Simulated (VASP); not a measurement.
RhN:

```
Rh N
1.0
     0.00000    2.43105    2.43105
     2.43105    0.00000    2.43105
     2.43105    2.43105    0.00000
Rh N
1 1
Direct
  0.00000 0.00000 0.00000
  0.25000 0.25000 0.25000
```

The cell comes from a database or a generator and needn't be the stable form of this composition.

Base run:

```yaml
Program: VASP 6.6.1
Functional: r2SCAN
Potentials_or_basis: VASP PAW PBE potentials, release 64 (Rh_pv, N)
Cutoff: 520 eV
k_mesh: 7 × 7 × 7
Occupations: gaussian, width 0.05 eV
Spin: collinear spin, ferromagnetic start
Starting_moments: "[0.6, 0.0] μB"
```

Its results: pressure -28.6 GPa; site moments Rh +0.07; N +0.02 μB.

Problem. The run is repeated on the same cell with these changes: fixed moment from none to 1 μB; hubbard terms from none to Rh d U = 5 eV. What comes out?

Solution. Pressure -21.7 GPa; site moments Rh +1.27; N -0.21 μB.

Caveats: the PAW data sets were made with another functional, which shifts forces and pressure a little; the pressure on the cell as given is tens of GPa (some runs); the total moment is fixed, so each spin has its own Fermi level (some runs).

Wall times with 2 atoms in the input: r2SCAN+U single point, 2 min; r2SCAN single point, 2.4 min. They ran on one MPI rank of Intel Xeon Platinum 8259CL (Skylake/Cascade Lake). Launch command: `mpirun -np 1 vasp_std > vasp.out`. Each time covers all that its run computed. The hosts were shared with other jobs.
